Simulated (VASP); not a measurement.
Method: PBE GGA + U (Dudarev), VASP's PBE PAW potentials (set 64) (plane waves; VASP).

A VASP calculation is set up with these files.

POSCAR:
```
TeW
4.2630290
  0.0000000000   0.7071068482   0.7071068482
  0.7071068482   0.0000000000   0.7071068482
  0.7071068482   0.7071068482   0.0000000000
Te W
1 1
Direct
  0.0000000000   0.0000000000   0.0000000000
  0.5000000000   0.5000000000   0.5000000000
```

File KPOINTS:
```
kpoints
0
Gamma
 7 7 7
0 0 0
```

INCAR:
```
ALGO = Normal
EDIFF = 1E-6
ENCUT = 400
GGA = PE
ISIF = 2
ISMEAR = 0
LASPH = .TRUE.
LCHARG = .FALSE.
LDAU = .TRUE.
LDAUJ = 0 0
LDAUL = -1 2
LDAUPRINT = 1
LDAUTYPE = 2
LDAUU = 0 2.0
LMAXMIX = 6
LORBIT = 10
LREAL = .FALSE.
LWAVE = .FALSE.
NELM = 100
PREC = Accurate
SIGMA = 0.05
SYSTEM = TeW
```

POTCAR, in this order: Te W_sv (PBE.64 set). Program: vasp_std.

Unless said otherwise, spin-orbit coupling is left out, though it shifts the bands of the heavy elements here.

**Question.** What does the run give for the energy per atom (σ→0), pressure, band gap (on the k-mesh)?

**Answer.** 
| Property | Result |
|---|---|
| energy per atom (σ→0) | -5.088 eV/atom |
| band gap (on the k-mesh) | none (metal, semimetal or under 0.01 eV) |
| pressure | -14.81 GPa |

OSZICAR:
```
...
DAV:   7    -0.101875204107E+02    0.38820E-01   -0.22947E-01   596   0.307E+00    0.176E+00
DAV:   8    -0.101802753661E+02    0.72450E-02   -0.38485E-02   670   0.119E+00    0.475E-01
DAV:   9    -0.101806416673E+02   -0.36630E-03   -0.13178E-03   732   0.239E-01    0.289E-01
DAV:  10    -0.101809823070E+02   -0.34064E-03   -0.72654E-04   656   0.234E-01    0.475E-02
DAV:  11    -0.101810316731E+02   -0.49366E-04   -0.83750E-05   598   0.612E-02    0.298E-02
DAV:  12    -0.101810674707E+02   -0.35798E-04   -0.12721E-04   644   0.463E-02    0.184E-02
DAV:  13    -0.101810684548E+02   -0.98408E-06   -0.40633E-06   556   0.116E-02
   1 F= -.10181068E+02 E0= -.10175528E+02  d E =-.110814E-01
```

The structure was generated: TeW was put into the rocksalt type (Fm-3m), which need not be its known phase. The cell was not relaxed at this level. The run is one of a series of settings (LDAU = .TRUE., LDAUJ = 0 0, LDAUL = -1 2, LDAUTYPE = 2, LDAUU = 0 2.0 against the base run), some of them coarse on purpose.
